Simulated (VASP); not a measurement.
# PPd12 in VASP: notebook

Runs on PPd12. Level: PBE. Tasks: single point.

All numbers are computed with VASP 6.6.1; they aren't measurements. Logs are shortened: lines on timing, memory, paths and dates and some standing lists are left out, and cuts for length are marked.

## 1. The cell of the first run

The cell holds a slab with vacuum, 13 atoms: a = 5.501 Å, b = 5.501 Å, c = 16.492 Å, α = 90.00°, β = 90.00°, γ = 60.00°.

## 2. Single point, PBE

The input, INCAR:

```
PREC = Accurate
ENCUT = 520
EDIFF = 1E-6
ISMEAR = 0
SIGMA = 0.15
LREAL = False
LASPH = True
NELM = 60
ALGO = Normal
ISIF = 2
LWAVE = False
LCHARG = False
GGA = PE
NBANDS = 74
```

The input, KPOINTS:

```
Automatic mesh
0
Gamma
  4 4 1
```

The input, POSCAR:

```
PPd12
1.0
    5.5012910000      0.0000000000      0.0000000000
    2.7506450000      4.7642580000      0.0000000000
    0.0000000000      0.0000000000     16.4917850000
Pd P
12 1
Direct
    0.1666667273      0.1666666667      0.0606361895
    0.6666666364      0.1666666667      0.0606361895
    0.1666666364      0.6666666667      0.0606361895
    0.6666667273      0.6666666667      0.0606361895
   -0.1714463945      0.3400978704      0.2028968362
    0.3311034164      0.3401066861      0.2029015052
   -0.1665002525      0.8327571681      0.2008101609
    0.3320539571      0.8356409330      0.2002757737
   -0.0202471292      0.0167125710      0.3391290270
    0.5030786437      0.0166844449      0.3391225389
   -0.0020168740      0.5035667674      0.3453980270
    0.4878521182      0.5238158807      0.3538111248
    0.2916826351      0.9161730956      0.4357916381
```

Potentials or basis: VASP PAW PBE potentials, release 64 (Pd, P).

Command:

```sh
$ cat potpaw_PBE.64/Pd/POTCAR potpaw_PBE.64/P/POTCAR > POTCAR
$ mpirun -np 1 vasp_std > vasp.out
```

OUTCAR:

```text
PREC = Accurate
   ENCUT = 520
   EDIFF = 1E-6
   ISMEAR = 0
   LREAL = False
   LASPH = True
   NELM = 60
   ISIF = 2
   GGA = PE

 ion  position               nearest neighbor table
   1  0.167  0.167  0.061-   2 2.75   3 2.75   4 2.75   4 2.75   3 2.75   2 2.75   8 2.79   6 2.85
                             5 2.85
   2  0.667  0.167  0.061-   1 2.75   4 2.75   3 2.75   3 2.75   4 2.75   1 2.75   7 2.81   5 2.84
                             6 2.84
   3  0.167  0.667  0.061-   4 2.75   1 2.75   2 2.75   2 2.75   1 2.75   4 2.75   8 2.80   7 2.80
                             6 2.82
   4  0.667  0.667  0.061-   3 2.75   2 2.75   1 2.75   1 2.75   2 2.75   3 2.75   8 2.80   7 2.80
                             5 2.82
   5  0.829  0.340  0.203-   7 2.72   9 2.72   8 2.73   6 2.74   6 2.76   8 2.77   7 2.78   4 2.82
                            11 2.84   2 2.84   1 2.85  12 2.97
   6  0.331  0.340  0.203-   7 2.72  10 2.72   8 2.73   5 2.74   5 2.76   8 2.77   7 2.78   3 2.82
                            11 2.84   2 2.84   1 2.85  12 2.97
   7  0.833  0.833  0.201-   6 2.72   5 2.72   8 2.75   8 2.75   9 2.77  10 2.77   5 2.78   6 2.78
                             4 2.80   3 2.80   2 2.81  11 2.85
   8  0.332  0.836  0.200-   6 2.73   5 2.73   7 2.75   7 2.75   5 2.77   6 2.77   1 2.79   3 2.80
                             4 2.80  10 2.84   9 2.84  12 2.94
   9  0.980  0.017  0.339-  13 2.20  10 2.62   5 2.72  11 2.73  12 2.76  12 2.76   7 2.77  11 2.78
                             8 2.84  10 2.88
  10  0.503  0.017  0.339-  13 2.20   9 2.62   6 2.72  11 2.73  12 2.76  12 2.76   7 2.77  11 2.78
                             8 2.84   9 2.88
  11  0.998  0.504  0.345-   9 2.73  10 2.73  12 2.76  12 2.76  10 2.78   9 2.78   5 2.84   6 2.84
                             7 2.85  13 3.17
  12  0.488  0.524  0.354-  13 2.31  11 2.76  11 2.76   9 2.76  10 2.76  10 2.76   9 2.76   8 2.94
                             6 2.97   5 2.97
  13  0.292  0.916  0.436-   9 2.20  10 2.20  12 2.31  11 3.17

  LATTYP: Found a hexagonal cell.
 ALAT       =     5.5012909582
 C/A-ratio  =     2.9978027204

  Lattice vectors:

 A1 = (  -2.7506450000,  -4.7642580000,   0.0000000000)
 A2 = (   5.5012910000,   0.0000000000,   0.0000000000)
 A3 = (   0.0000000000,   0.0000000000,  16.4917850000)

Analysis of symmetry for initial positions (statically):
=====================================================================
 Subroutine PRICEL returns:
 Original cell was already a primitive cell.

 Routine SETGRP: Setting up the symmetry group for a
 hexagonal supercell.

[... 139 lines left out ...]
   EFERMI =   0.00;   METHOD = LEGACY
   ISMEAR =     0;   SIGMA  =   0.15  broadening in eV -4-tet -1-fermi 0-gaus
   EFERMI_NEDOS =   21; number of points for ismear=-14 and -15
   IALGO  =     38    algorithm
   IMIX   =      4    mixing-type and parameters
     AMIX     =   0.40;   BMIX     =  1.00
     AMIX_MAG =   1.60;   BMIX_MAG =  1.00
  volume/ion in A,a.u.               =      33.25       224.38
  Fermi-wavevector in a.u.,A,eV,Ry     =   1.082602  2.045822 15.946408  1.172028
  Thomas-Fermi vector in A             =   2.218648
   LORBIT       =      0    0 simple, 1 ext, 2 COOP (PROOUT), +10 PAW based schemes
   GGA     = PE    functional components
   LHFCALC =     F    Hartree Fock is set to
   AEXX    =    0.0000 exact exchange contribution
   IVDW    =     0    specifies the selected vdW correction
   LEPSILON=     F    determine dielectric tensor
   LRPA    =     F    only Hartree local field effects (RPA)
 non-spin polarized calculation
 Gauss-broadening in eV      SIGMA  =   0.15
  energy-cutoff  :      520.00
  volume of cell :      432.24
 maximum number of plane-waves:     11672
 NGX is ok and might be reduce to    42
   NGX = 21   NGY = 21   NGZ = 61

 number of electron     124.9999984 magnetization

 Free energy of the ion-electron system (eV)
  ---------------------------------------------------
  ext. energy  EPLUGINS =         0.00000000
  ---------------------------------------------------
  free energy    TOTEN  =       -65.11259492 eV

  energy without entropy =      -64.87658033  energy(sigma->0) =      -64.99458762

 E-fermi :   1.4314     XC(G=0):  -6.8880

 val. band max:        1.4302566772   @ k =   0.2500   0.2500   0.0000
 cond. band min:       1.4566719549   @ k =   0.5000   0.0000   0.0000
 fundamental gap:      0.0264152777
 Fermi energy:         1.4313529054

 k-point     1 :       0.0000    0.0000    0.0000
  band No.  band energies     occupation
      1      -9.4070      2.00000
      2      -4.7052      2.00000
      3      -4.0261      2.00000
      4      -3.9144      2.00000
      5      -3.6069      2.00000
      6      -3.5770      2.00000
[... 759 lines left out ...]
     73       6.0318      0.00000
     74       6.2669      0.00000

------------------------ aborting loop because EDIFF is reached ----------------------------------------

  FORCE on cell =-STRESS in cart. coord.  units (eV):
  Direction    XX          YY          ZZ          XY          YZ          ZX
  --------------------------------------------------------------------------------------
  -------------------------------------------------------------------------------------
  Total        0.4605600     -1.9401193     -0.2784738      0.0031309     -1.0408713      0.0054291
  in kB        1.7071405     -7.1913672     -1.0322084      0.0116051     -3.8581583      0.0201240
  external PRESSURE =      -2.1721450 kB  Pullay stress =       0.0000000 kB

 VOLUME and BASIS-vectors are now :
 -----------------------------------------------------------------------------
  energy-cutoff  :      520.00
  volume of cell :      432.24
      direct lattice vectors                 reciprocal lattice vectors
     5.501291000  0.000000000  0.000000000     0.181775514 -0.104948118  0.000000000
     2.750645000  4.764258000  0.000000000     0.000000000  0.209896273  0.000000000
     0.000000000  0.000000000 16.491785000     0.000000000  0.000000000  0.060636250

 POSITION                                       TOTAL-FORCE (eV/Angst)
 -----------------------------------------------------------------------------------
      1.37532      0.79404      1.00000        -0.000230      0.020716      0.033860
      4.12597      0.79404      1.00000        -0.000273      0.050903      0.125755
      2.75065      3.17617      1.00000         0.031183     -0.016865     -0.050954
      5.50129      3.17617      1.00000        -0.031859     -0.016893     -0.051145
      5.49360      1.62031      3.34613         0.000727      0.019465     -0.011071
      2.75701      1.62036      3.34621        -0.000711      0.019412     -0.011102
      6.87594      3.96747      3.31172        -0.000036      0.042741      0.021518
      4.12528      3.98121      3.30291         0.000078      0.032263      0.012788
      5.43588      0.07962      5.59284         0.020750      0.061834      0.025514
      2.81347      0.07949      5.59274        -0.020156      0.061952      0.025765
      6.87533      2.39912      5.69623         0.000277      0.117605     -0.160851
      4.12465      2.49559      5.83498         0.000221     -0.004548     -0.057573
      4.12470      4.36489      7.18698         0.000030     -0.388586      0.097496
 -----------------------------------------------------------------------------------
    total drift:                               -0.000017      0.000314     -0.000766

  FREE ENERGIE OF THE ION-ELECTRON SYSTEM (eV)
  ---------------------------------------------------
  free  energy   TOTEN  =       -65.1125949169 eV

  energy  without entropy=      -64.8765803277  energy(sigma->0) =      -64.99458762
```

Run time: 7.1 min. Hardware: 1 thread of Intel Xeon Platinum 8559C (Emerald Rapids), shared host; peak memory 0.61 GiB.

What came out:

| Property | Result |
| --- | --- |
| Free energy | -65.1126 eV |
| Largest force | 0.401 eV/Å |
| Band gap on the k mesh | zero (an odd number of electrons rules out a gap without spin polarisation) |

Forces in eV/Å, atoms in the order of the input:
```
Pd   0.000  0.021  0.034
Pd   0.000  0.051  0.126
Pd   0.031 -0.017 -0.051
Pd  -0.032 -0.017 -0.051
Pd   0.001  0.019 -0.011
Pd  -0.001  0.019 -0.011
Pd   0.000  0.043  0.022
Pd   0.000  0.032  0.013
Pd   0.021  0.062  0.026
Pd  -0.020  0.062  0.026
Pd   0.000  0.118 -0.161
Pd   0.000 -0.005 -0.058
P    0.000 -0.389  0.097
```

Caveat: there is no dipole correction, which matters where the two faces differ.

## 3. Single point, PBE

The input, INCAR:

```
  ALGO = Normal
  EDIFF = 1E-6
  ENCUT = 520
  GGA = PE
  ISIF = 2
  ISMEAR = 0
  LASPH = T
  LCHARG = T
  LELF = T
  LREAL = F
  LVHAR = T
  LWAVE = F
  NBANDS = 74
  NELM = 80
  PREC = Accurate
  SIGMA = 0.15
```

The input, KPOINTS:

```
k-points
0
Gamma
  4 4 1
```

The input, POSCAR:

```
PPd12
1.0
    5.5012910000      0.0000000000      0.0000000000
    2.7506450000      4.7642580000      0.0000000000
    0.0000000000      0.0000000000     16.4917850000
Pd P
12 1
Direct
    0.1666667273      0.1666666667      0.0606362501
    0.6666666364      0.1666666667      0.0606362501
    0.1666666364      0.6666666667      0.0606362501
    0.6666667273      0.6666666667      0.0606362501
   -0.1706042059      0.3381084736      0.2037250061
    0.3322637141      0.3381118319      0.2037287656
   -0.1626809771      0.8251280682      0.1993326981
    0.3343337602      0.8310784177      0.1994992658
   -0.0188391246      0.0012129906      0.3350000622
    0.5172066451      0.0011756290      0.3349905423
    0.0125228250      0.4745120856      0.3552432317
    0.4852432068      0.5290500640      0.3574208007
    0.2487590934      1.0020754544      0.4331434105
```

Potentials or basis: VASP PAW PBE potentials, release 64 (Pd, P).

Command:

```sh
$ cat potpaw_PBE.64/Pd/POTCAR potpaw_PBE.64/P/POTCAR > POTCAR
$ mpirun -np 1 vasp_std > vasp.out
```

It took 7.7 min on 1 thread of Intel Xeon Platinum 8559C (Emerald Rapids), shared host; peak memory 0.62 GiB.

The run converged. Its results:

```
Free energy            : -64.9536 eV
Largest force          : 0.150 eV/Å
Band gap on the k mesh : zero (an odd number of electrons rules out a gap without spin polarisation)
```

Forces on the atoms (eV/Å):
```
Pd   0.000  0.045  0.063
Pd   0.000  0.099  0.099
Pd   0.074 -0.083 -0.100
Pd  -0.075 -0.084 -0.100
Pd   0.000  0.020  0.004
Pd   0.000  0.020  0.004
Pd   0.000  0.012 -0.020
Pd   0.000  0.014 -0.002
Pd   0.013 -0.011 -0.018
Pd  -0.013 -0.011 -0.018
Pd   0.000 -0.039  0.013
Pd   0.000  0.016  0.031
P    0.000  0.002  0.043
```

Levels at points of the mesh, in eV from the Fermi level:
```tsv
k point	band 60	band 61	band 62	band 63	band 64	band 65	band 66	band 67
(0.00, 0.00, 0.00)	0.17	0.18	0.35	0.36	0.36	0.37	0.87	1.32
(0.50, 0.00, 0.00)	-0.35	-0.21	-0.19	-0.17	0.02	0.07	0.68	0.97
(0.50, 0.50, 0.00)	-0.35	-0.21	-0.19	-0.17	0.02	0.07	0.68	0.97
(0.00, 0.50, 0.00)	-0.46	-0.23	-0.22	-0.19	0.06	0.08	0.82	1.14
```

Caveat: there is no dipole correction, which matters where the two faces differ.

## 4. Single point, PBE

The input, INCAR:

```
SYSTEM = PPd12
ALGO     = Normal         ! electronic algorithm
EDIFF    = 1E-7           ! SCF threshold, eV
ENCUT    = 520            ! plane-wave cutoff, eV
GGA      = PE             ! functional
ISIF     = 2              ! what is computed and relaxed
ISMEAR   = 0              ! smearing method
LASPH    = .TRUE.         ! aspherical terms in the spheres
LCHARG   = .FALSE.        ! write CHGCAR
LREAL    = .FALSE.        ! projectors in reciprocal space
LWAVE    = .FALSE.        ! write WAVECAR
NBANDS   = 74             ! bands
NELM     = 80             ! most SCF steps
PREC     = Accurate       ! precision mode
SIGMA    = 0.15           ! smearing width, eV
```

The input, KPOINTS:

```
k-points
0
G
  4 4 1
  0 0 0
```

The input, POSCAR:

```
PPd12
1.0
    5.5012910000      0.0000000000      0.0000000000
    2.7506450000      4.7642580000      0.0000000000
    0.0000000000      0.0000000000     16.4917850000
Pd P
12 1
Direct
    0.1666667273      0.1666666667      0.0606362501
    0.6666666364      0.1666666667      0.0606362501
    0.1666668181      0.6666666667      0.0606362501
    0.6666667273      0.6666666667      0.0606362501
   -0.1668105867      0.3317402206      0.2032850901
    0.3348314207      0.3317370722      0.2032844231
   -0.1621211427      0.8240105805      0.2005256557
    0.3359267732      0.8278963902      0.1997676419
   -0.0038348999     -0.0154175110      0.3389898061
    0.5188362241     -0.0154309443      0.3389812564
    0.0109270752      0.4777213996      0.3532636400
    0.4998982905      0.4997707933      0.3476228316
    0.2069081713      1.0857925830      0.4358800457
```

Command:

```sh
$ cat potpaw_PBE.64/Pd/POTCAR potpaw_PBE.64/P/POTCAR > POTCAR
$ mpirun -np 1 vasp_std > vasp.out
```

Run time: 11 min. Hardware: 1 thread of AMD EPYC 7R13 (Zen 3), shared host; peak memory 0.61 GiB.

It converged, with:

```
Free energy            : -65.1180 eV
Largest force          : 0.440 eV/Å
Band gap on the k mesh : zero (an odd number of electrons rules out a gap without spin polarisation)
```

Forces on the atoms (eV/Å):
```
Pd   0.000  0.046  0.089
Pd   0.000  0.085  0.085
Pd   0.076 -0.097 -0.071
Pd  -0.077 -0.097 -0.071
Pd   0.003 -0.022 -0.004
Pd  -0.003 -0.022 -0.004
Pd   0.000  0.000  0.017
Pd   0.000 -0.011  0.004
Pd   0.025 -0.084  0.035
Pd  -0.025 -0.084  0.035
Pd   0.000 -0.003 -0.048
Pd   0.000 -0.142 -0.164
P    0.000  0.429  0.099
```

Levels at points of the mesh, in eV from the Fermi level:
```csv
k point,band 61,band 62,band 63,band 64,band 65,band 66
"(0.00, 0.00, 0.00)",0.17,0.36,0.36,0.37,0.42,0.84
"(0.50, 0.00, 0.00)",-0.23,-0.19,-0.15,0.03,0.06,0.71
"(0.50, 0.50, 0.00)",-0.23,-0.19,-0.15,0.04,0.06,0.71
"(0.00, 0.50, 0.00)",-0.24,-0.22,-0.16,0.04,0.07,0.86
```

Caveat: there is no dipole correction, which matters where the two faces differ.

(Part 1 of 2 ends here.)

The gap in the log of VASP goes by the Fermi energy; the results here count the filled bands.